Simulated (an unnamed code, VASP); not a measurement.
# Si in two plane-wave programs, part 2 of 2

One calculation is typed for both programs; each brings its own data sets. How far apart do they land? The cell is taken from a series of runs on this material, whose earlier steps may have relaxed, scaled, displaced or heated it; both programs get it as it stands.

VASP 6.6.1 and the unnamed code.

So far: Starting point; the unnamed code: relaxation of cell and atoms, r2SCAN.

### 3. VASP: relaxation of cell and atoms, r2SCAN

Level of this step: r2SCAN; plane waves and PAW (Si) (VASP).

The same cell, functional, mesh and smearing now go to VASP, with its own data sets.

Lines of VASP's logs that name or quote its potential files are left out.

INCAR reads:

```
SYSTEM = Si
PREC = Accurate
ENCUT = 550
EDIFF = 1E-07
NELM = 120
ISMEAR = -1
SIGMA = 0.02
LREAL = .FALSE.
ALGO = Normal
METAGGA = R2SCAN
LASPH = .TRUE.
NBANDS = 48
LORBIT = 11
LWAVE = .FALSE.
LCHARG = .FALSE.
ISIF = 3
IBRION = 2
NSW = 80
EDIFFG = -0.005
GGA_COMPAT = .FALSE.
NELMIN = 4
EFERMI = MIDGAP
LMIXTAU = .TRUE.
KPAR = 4
```

POSCAR reads:

```
Si
1.0
    0.0000000000      5.4300000000      5.4300000000
    5.4300000000      0.0000000000      5.4300000000
    5.4300000000      5.4300000000      0.0000000000
Si
16
Direct
    0.2500000000      0.2500000000      0.2500000000
    0.3750000000      0.3750000000      0.3750000000
    0.2500000000      0.2500000000      0.7500000000
    0.3750000000      0.3750000000      0.8750000000
    0.2500000000      0.7500000000      0.2500000000
    0.3750000000      0.8750000000      0.3750000000
    0.2500000000      0.7500000000      0.7500000000
    0.3750000000      0.8750000000      0.8750000000
    0.7500000000      0.2500000000      0.2500000000
    0.8750000000      0.3750000000      0.3750000000
    0.7500000000      0.2500000000      0.7500000000
    0.8750000000      0.3750000000      0.8750000000
    0.7500000000      0.7500000000      0.2500000000
    0.8750000000      0.8750000000      0.3750000000
    0.7500000000      0.7500000000      0.7500000000
    0.8750000000      0.8750000000      0.8750000000
```

KPOINTS reads:

```
Automatic mesh
0
Gamma
4 4 4
0 0 0
```

The projector-augmented-wave data sets are Si (PBE family, release 64).

The run is started by

```
$ mpirun -np 4 vasp_std
```

Numbers of over 12 decimals in the logs are rounded to 6 here.

The program printed:

```text
[banner, memory and clock lines left out]
running    4 mpi-ranks, on    1 nodes
 distrk:  each k-point on    1 cores,    4 groups
 distr:  one band on    1 cores,    1 groups

 POSCAR found type information on POSCAR Si
 POSCAR found :  1 types and      16 ions
|                                                                             |
|               ----> ADVICE to this user running VASP <----                  |
|                                                                             |
|     You enforced a specific xc type in the INCAR file but a different       |
|     [... a line on the potential file left out ...]
|     I HOPE YOU KNOW WHAT YOU ARE DOING!                                     |
|                                                                             |

 LDA part: xc-table for (None), standard interpolation
 POSCAR, INCAR and KPOINTS ok, starting setup
 FFT: planning ... GRIDC
 FFT: planning ... GRID_SOFT
 FFT: planning ... GRID
 WAVECAR not read
 entering main loop
       N       E                     dE             d eps       ncg     rms          rms(c)
DAV:   1     0.100286102011E+03    0.10029E+03   -0.25757E+04   768   0.119E+03
DAV:   2    -0.136634731391E+03   -0.23692E+03   -0.21970E+03   944   0.172E+02
DAV:   3    -0.149452574941E+03   -0.12818E+02   -0.12624E+02   976   0.364E+01
DAV:   4    -0.149702257205E+03   -0.24968E+00   -0.24850E+00   968   0.624E+00
DAV:   5    -0.149708209212E+03   -0.59520E-02   -0.59485E-02   952   0.908E-01    0.171E+01
DAV:   6    -0.142130278986E+03    0.75779E+01   -0.98349E-01   928   0.401E+00    0.117E+01
DAV:   7    -0.138385571353E+03    0.37447E+01   -0.94791E-01   840   0.482E+00    0.542E-01
DAV:   8    -0.140296464669E+03   -0.19109E+01   -0.87183E-01   832   0.395E+00    0.689E-01
DAV:   9    -0.139775778448E+03    0.52069E+00   -0.18295E-01   848   0.196E+00    0.591E-01
DAV:  10    -0.140022461042E+03   -0.24668E+00   -0.11785E-01   824   0.175E+00    0.320E-01
DAV:  11    -0.140371530830E+03   -0.34907E+00   -0.16703E-01   784   0.246E+00    0.798E-02
DAV:  12    -0.140362100401E+03    0.94304E-02   -0.92805E-03   896   0.465E-01    0.430E-02
DAV:  13    -0.140371489742E+03   -0.93893E-02   -0.27201E-03   824   0.338E-01    0.897E-02
DAV:  14    -0.140370545783E+03    0.94396E-03   -0.24866E-04   912   0.923E-02    0.407E-02
DAV:  15    -0.140373233047E+03   -0.26873E-02   -0.54499E-04   840   0.128E-01    0.209E-02
DAV:  16    -0.140373112856E+03    0.12019E-03   -0.44443E-05   920   0.300E-02    0.174E-02
DAV:  17    -0.140373421753E+03   -0.30890E-03   -0.14564E-04   824   0.653E-02    0.136E-03
DAV:  18    -0.140373426284E+03   -0.45313E-05   -0.54939E-06   912   0.961E-03    0.152E-03
DAV:  19    -0.140373426318E+03   -0.33599E-07   -0.24334E-07   624   0.373E-03
   1 F= -.14037343E+03 E0= -.14037343E+03  d E =-.140373E+03
 curvature:   0.00 expect dE= 0.000E+00 dE for cont linesearch  0.000E+00
 trial: gam= 0.00000 g(F)=  0.149E-45 g(S)=  0.107E-01 ort = 0.000E+00 (trialstep = 0.100E+01)
 search vector abs. value=  0.107E-01
 bond charge predicted
       N       E                     dE             d eps       ncg     rms          rms(c)
DAV:   1    -0.140375891704E+03   -0.24654E-02   -0.12419E-01   840   0.110E+00    0.391E-01
DAV:   2    -0.140375543408E+03    0.34830E-03   -0.54239E-03   856   0.241E-01    0.274E-01
DAV:   3    -0.140374133198E+03    0.14102E-02   -0.33235E-03   808   0.180E-01    0.901E-02
DAV:   4    -0.140374505866E+03   -0.37267E-03   -0.30291E-04   832   0.723E-02    0.660E-02
DAV:   5    -0.140374417167E+03    0.88699E-04   -0.58111E-05   848   0.305E-02    0.260E-02
DAV:   6    -0.140374494245E+03   -0.77078E-04   -0.12871E-04   784   0.514E-02    0.114E-02
DAV:   7    -0.140374491827E+03    0.24177E-05   -0.76591E-06   824   0.124E-02    0.141E-03
DAV:   8    -0.140374493093E+03   -0.12657E-05   -0.24231E-07   736   0.216E-03    0.212E-03
DAV:   9    -0.140374493771E+03   -0.67736E-06   -0.82831E-08   448   0.199E-03    0.905E-04
DAV:  10    -0.140374492767E+03    0.10034E-05   -0.35566E-07   720   0.415E-03    0.587E-04
DAV:  11    -0.140374492882E+03   -0.11512E-06   -0.78694E-09   432   0.512E-04    0.320E-04
DAV:  12    -0.140374492898E+03   -0.15420E-07   -0.28943E-09   424   0.325E-04
   2 F= -.14037449E+03 E0= -.14037449E+03  d E =-.106658E-02
 trial-energy change:   -0.001067  1 .order   -0.001182   -0.010652    0.008288
 step:   0.5534(harm=  0.5624)  dis= 0.00000  next Energy=  -140.376354 (dE=-0.293E-02)
 bond charge predicted
       N       E                     dE             d eps       ncg     rms          rms(c)
DAV:   1    -0.140376579724E+03   -0.20868E-02   -0.24851E-02   832   0.492E-01    0.175E-01
DAV:   2    -0.140376515057E+03    0.64667E-04   -0.11039E-03   832   0.109E-01    0.123E-01
DAV:   3    -0.140376245246E+03    0.26981E-03   -0.65777E-04   800   0.799E-02    0.406E-02
DAV:   4    -0.140376324901E+03   -0.79656E-04   -0.59227E-05   808   0.320E-02    0.297E-02
DAV:   5    -0.140376321967E+03    0.29346E-05   -0.12478E-05   840   0.145E-02    0.108E-02
DAV:   6    -0.140376347074E+03   -0.25107E-04   -0.27039E-05   776   0.240E-02    0.475E-03
DAV:   7    -0.140376345258E+03    0.18160E-05   -0.14772E-06   800   0.541E-03    0.694E-04
DAV:   8    -0.140376344862E+03    0.39597E-06   -0.54060E-08   496   0.109E-03    0.683E-04
DAV:   9    -0.140376344755E+03    0.10717E-06   -0.12780E-08   408   0.634E-04    0.211E-04
DAV:  10    -0.140376344762E+03   -0.72487E-08   -0.31139E-08   408   0.127E-03
   3 F= -.14037634E+03 E0= -.14037634E+03  d E =-.291844E-02
 curvature:  -0.28 expect dE=-0.212E-06 dE for cont linesearch -0.212E-06
 trial: gam=-0.00835 g(F)=  0.220E-46 g(S)=  0.755E-06 ort = 0.897E-04 (trialstep = 0.911E+00)
 search vector abs. value=  0.153E-09
 reached required accuracy - stopping structural energy minimisation
```

OUTCAR, selected parts (step 3):

```text
ion  position               nearest neighbor table
   1  0.250  0.250  0.250-   2 2.35   4 2.35   6 2.35  10 2.35
   2  0.375  0.375  0.375-   1 2.35   3 2.35   5 2.35   9 2.35
   3  0.250  0.250  0.750-   2 2.35   4 2.35   8 2.35  12 2.35
   4  0.375  0.375  0.875-   1 2.35   3 2.35   7 2.35  11 2.35
   5  0.250  0.750  0.250-   2 2.35   6 2.35   8 2.35  14 2.35
   6  0.375  0.875  0.375-   1 2.35   5 2.35   7 2.35  13 2.35
   7  0.250  0.750  0.750-   4 2.35   6 2.35   8 2.35  16 2.35
   8  0.375  0.875  0.875-   3 2.35   5 2.35   7 2.35  15 2.35
   9  0.750  0.250  0.250-   2 2.35  10 2.35  12 2.35  14 2.35
  10  0.875  0.375  0.375-   1 2.35   9 2.35  11 2.35  13 2.35
  11  0.750  0.250  0.750-   4 2.35  10 2.35  12 2.35  16 2.35
  12  0.875  0.375  0.875-   3 2.35   9 2.35  11 2.35  15 2.35
  13  0.750  0.750  0.250-   6 2.35  10 2.35  14 2.35  16 2.35
  14  0.875  0.875  0.375-   5 2.35   9 2.35  13 2.35  15 2.35
  15  0.750  0.750  0.750-   8 2.35  12 2.35  14 2.35  16 2.35
  16  0.875  0.875  0.875-   7 2.35  11 2.35  13 2.35  15 2.35

  LATTYP: Found a face centered cubic cell.
 ALAT       =    10.8600000000

 Subroutine GETGRP returns: Found 48 space group operations
 (whereof 24 operations were pure point group operations)

The static configuration has the point symmetry T_d .
 The point group associated with its full space group is O_h .

 Found      8 irreducible k-points:

   k-points           NKPTS =      8   k-points in BZ     NKDIM =      8   number of bands    NBANDS=     48

   dimension x,y,z NGX =    60 NGY =   60 NGZ =   60
   dimension x,y,z NGXF=   120 NGYF=  120 NGZF=  120

   ENCUT  =  550.0 eV  40.42 Ry    6.36 a.u.  14.68 14.68 14.68*2*pi/ulx,y,z

   NELECT =      64.0000    total number of electrons

 k-points in reciprocal lattice and weights: Automatic mesh
   0.00000000  0.00000000  0.00000000       0.016
   0.25000000  0.00000000  0.00000000       0.125
   0.50000000  0.00000000  0.00000000       0.062
   0.25000000  0.25000000  0.00000000       0.094
   0.50000000  0.25000000  0.00000000       0.375
  -0.25000000  0.25000000  0.00000000       0.188
   0.50000000  0.50000000  0.00000000       0.047
  -0.25000000  0.50000000  0.25000000       0.094

 average (electrostatic) potential at core
       1 -86.2298       2 -86.2298       3 -86.2298       4 -86.2298       5 -86.2298
       6 -86.2298       7 -86.2298       8 -86.2298       9 -86.2298      10 -86.2298
      11 -86.2298      12 -86.2298      13 -86.2298      14 -86.2298      15 -86.2298
      16 -86.2298

 E-fermi :   6.0944

 k-point     1 :       0.0000    0.0000    0.0000
  band No.  band energies     occupation
    ...
     28       4.4193      2.00000
     29       4.4193      2.00000
     30       5.6877      2.00000
     31       5.6877      2.00000
     32       5.6877      2.00000
     33       6.6176      0.00000
     34       6.6176      0.00000
     35       6.6176      0.00000
     36       6.6176      0.00000
     37       6.6176      0.00000
    ...

 k-point     2 :       0.2500    0.0000    0.0000
  band No.  band energies     occupation
    ...
     28       4.0536      2.00000
     29       4.5386      2.00000
     30       4.5386      2.00000
     31       5.3840      2.00000
     32       5.3840      2.00000
     33       6.8056      0.00000
     34       6.8056      0.00000
     35       6.8056      0.00000
     36       7.6813      0.00000
     37       7.9091      0.00000
    ...

 k-point     3 :       0.5000    0.0000    0.0000
  band No.  band energies     occupation
    ...
     28       3.3688      2.00000
     29       4.8862      2.00000
     30       4.8862      2.00000
     31       4.8862      2.00000
     32       4.8862      2.00000
     33       7.4504      0.00000
     34       7.4504      0.00000
     35       7.4504      0.00000
     36       7.4504      0.00000
     37       7.4504      0.00000
    ...

  Total        0.0091346      0.0091346      0.0091346     -0.0000000     -0.0000000      0.0000000
  in kB        0.0454584      0.0454584      0.0454584     -0.0000000     -0.0000000      0.0000000
  external PRESSURE =       0.0454584 kB  Pullay stress =       0.0000000 kB

  energy-cutoff  :      550.00
  volume of cell :      321.95
      direct lattice vectors                 reciprocal lattice vectors
    -0.000000000  5.439831802  5.439831802    -0.091914607  0.091914607  0.091914607
     5.439831802 -0.000000000  5.439831802     0.091914607 -0.091914607  0.091914607
     5.439831802  5.439831802 -0.000000000     0.091914607  0.091914607 -0.091914607

 POSITION                                       TOTAL-FORCE (eV/Angst)
 -----------------------------------------------------------------------------------
      2.71992      2.71992      2.71992        -0.000000     -0.000000     -0.000000
      4.07987      4.07987      4.07987         0.000000      0.000000      0.000000
      5.43983      5.43983      2.71992        -0.000000     -0.000000     -0.000000
      6.79979      6.79979      4.07987         0.000000      0.000000      0.000000
      5.43983      2.71992      5.43983        -0.000000     -0.000000      0.000000
      6.79979      4.07987      6.79979         0.000000      0.000000      0.000000
      8.15975      5.43983      5.43983        -0.000000     -0.000000     -0.000000
      9.51971      6.79979      6.79979         0.000000      0.000000      0.000000
      2.71992      5.43983      5.43983        -0.000000     -0.000000     -0.000000
      4.07987      6.79979      6.79979         0.000000      0.000000      0.000000
      5.43983      8.15975      5.43983        -0.000000     -0.000000     -0.000000
      6.79979      9.51971      6.79979         0.000000      0.000000     -0.000000
      5.43983      5.43983      8.15975        -0.000000     -0.000000      0.000000
      6.79979      6.79979      9.51971         0.000000      0.000000      0.000000
      8.15975      8.15975      8.15975        -0.000000     -0.000000     -0.000000
      9.51971      9.51971      9.51971         0.000000      0.000000      0.000000
 -----------------------------------------------------------------------------------
    total drift:                               -0.000000     -0.000000      0.000000

  FREE ENERGIE OF THE ION-ELECTRON SYSTEM (eV)
  ---------------------------------------------------
  free  energy   TOTEN  =      -140.3763447622 eV

  energy  without entropy=     -140.3763447620  energy(sigma->0) =     -140.37634476

 reached required accuracy - stopping structural energy minimisation

 total charge
# of ion       s       p       d       tot
------------------------------------------
    1        0.745   0.962   0.000   1.707
    2        0.745   0.962   0.000   1.707
    3        0.745   0.962   0.000   1.707
    4        0.745   0.962   0.000   1.707
    5        0.745   0.962   0.000   1.707
    6        0.745   0.962   0.000   1.707
    7        0.745   0.962   0.000   1.707
    8        0.745   0.962   0.000   1.707
    9        0.745   0.962   0.000   1.707
   10        0.745   0.962   0.000   1.707
   11        0.745   0.962   0.000   1.707
   12        0.745   0.962   0.000   1.707
   13        0.745   0.962   0.000   1.707
   14        0.745   0.962   0.000   1.707
   15        0.745   0.962   0.000   1.707
   16        0.745   0.962   0.000   1.707
--------------------------------------------------
tot         11.915  15.394   0.000  27.309

[... 3 further parts left out ...]
```

CONTCAR:

```
Si
   1.00000000000000
    -0.0000000000000000    5.4398318022804677    5.4398318022804677
     5.4398318022804677   -0.0000000000000000    5.4398318022804677
     5.4398318022804677    5.4398318022804677   -0.0000000000000000
  Si
    16
Direct
     0.2500000000000000    0.2500000000000000    0.2500000000000000
     0.3750000000000000    0.3750000000000000    0.3750000000000000
     0.2500000000000000    0.2500000000000000    0.7500000000000000
     0.3750000000000000    0.3750000000000000    0.8750000000000000
     0.2500000000000000    0.7500000000000000    0.2500000000000000
     0.3750000000000000    0.8750000000000000    0.3750000000000000
     0.2500000000000000    0.7500000000000000    0.7500000000000000
     0.3750000000000000    0.8750000000000000    0.8750000000000000
     0.7500000000000000    0.2500000000000000    0.2500000000000000
     0.8750000000000000    0.3750000000000000    0.3750000000000000
     0.7500000000000000    0.2500000000000000    0.7500000000000000
     0.8750000000000000    0.3750000000000000    0.8750000000000000
     0.7500000000000000    0.7500000000000000    0.2500000000000000
     0.8750000000000000    0.8750000000000000    0.3750000000000000
     0.7500000000000000    0.7500000000000000    0.7500000000000000
     0.8750000000000000    0.8750000000000000    0.8750000000000000
```

The run keeps the 48 symmetry operations of its start, so it cannot find a distortion of lower symmetry.

### 4. Comparison

Known differences besides the potentials themselves: VASP keeps PBE cores, the unnamed code makes them for the functional; the cutoff is 600 eV in the unnamed code and 550 eV in VASP; the unnamed code adds a Pulay correction to the stress that steers its cell, VASP none. Total energies have different zeros and are not compared.

Both answers:

| quantity | unnamed code | VASP | difference |
| --- | --- | --- | --- |
| volume (Å³) | 322.70 | 321.95 | +0.23 % |
| edge a after relaxation, in the typed setting (Å) | 7.699 | 7.693 | +0.08 % |

### 5. What came out

```yaml
difference_in_volume_relaxation_of_cell_and_atoms_r2scan: 0.23 %
```

The difference in volume is 0.23 % (relaxation of cell and atoms, r2SCAN), within the 1.2 % picked in this series as the mark of a large difference, as far as the stopping tolerances let one tell. How closely two codes agree says nothing of how well the functional describes the real material.

[Lines on the potential files, build, host, timing and source positions are cut from VASP's logs without a mark.]

[Logs are printed without paths, hosts, clocks, repeated set-up lines and the standing remarks that a program may print on its own settings, such as how far it seeks lower states.]

[Hosts, paths, dates, database ids (printed as entryN), source tags and the programs' standing remarks are cut or masked in the printed files.]

[VASP runs that did not converge can be left out without a line of their own.]
